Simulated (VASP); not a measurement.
Set up this calculation in VASP 6.6.1, as the native input.

```
Task                   : relaxation of cell and atoms
Functional             : PBE
Potentials or basis    : VASP PAW PBE potentials, release 64 (Be, Zn, Se)
Cutoff                 : 520 eV
k mesh                 : 4 × 4 × 2
Occupations            : gaussian, width 0.15 eV
Spin                   : no spin polarisation
Further INCAR settings : PREC = Normal; ALGO = Fast; EDIFF = 0.0001; IBRION = 2; EDIFFG = -0.08; NSW = 24; ISIF = 3
```

The structure of BeZn2Se3 lies in POSCAR:

```
BeZn2Se3
1.0
    3.9913647300      0.0000000000      0.0000000000
   -1.9956823700      3.4566232500      0.0000000000
    0.0000000000      0.0000000000      9.7057508200
Be Zn Se
1 2 3
Direct
    0.3333333300      0.6666666700      0.6633769900
    0.0000000000      0.0000000000      0.9951270200
    0.6666666700      0.3333333300      0.3427090000
    0.0000000000      0.0000000000      0.2491550000
    0.6666666700      0.3333333300      0.5995470300
    0.3333333300      0.6666666700      0.9000859900
```

The cell was built by a generator and needn't be a form met in nature.

The input as run:

INCAR

```
PREC = Normal ; ENCUT = 520
EDIFF = 1E-4 ; ISMEAR = 0
SIGMA = 0.15 ; LREAL = F
LASPH = T ; NELM = 60
ALGO = Fast ; ISIF = 3
LWAVE = F ; LCHARG = F
GGA = PE ; IBRION = 2
NSW = 24 ; EDIFFG = -0.08
```

KPOINTS

```
regular mesh
0
Gamma
  4 4 2
```

Potentials or basis: VASP PAW PBE potentials, release 64 (Be, Zn, Se).

Command:

```bash
$ cat potpaw_PBE.64/Be/POTCAR potpaw_PBE.64/Zn/POTCAR potpaw_PBE.64/Se/POTCAR > POTCAR
$ mpirun -np 1 vasp_std > vasp.out
```

Results of the run:

| Quantity | Value |
| --- | --- |
| Relaxed volume | 21.57 Å³/atom |
| Relaxed cell | a = 3.940 Å, b = 3.940 Å, c = 9.625 Å, α = 90.00°, β = 90.00°, γ = 120.00° |
| Space group after relaxing (to 0.05 Å) | P3m1 (No. 156) |
| Energy gained by relaxing | 6.6 meV/atom |
| Ionic steps | 8 |
| Pressure after relaxing | -0.3 GPa |
| Largest force after relaxing | 0.076 eV/Å |
| Band gap on the k mesh | 1.75 eV, direct |

Caveat: the k mesh is coarse (spacing up to 0.45 Å⁻¹), so the values aren't converged; the relaxation stopped at a loose force limit of 0.08 eV/Å, so its end isn't a converged minimum.

It took 60 s on 1 thread of Intel(R) Xeon(R) Platinum 8488C (Sapphire Rapids), on a shared host, peak memory 0.19 GiB.
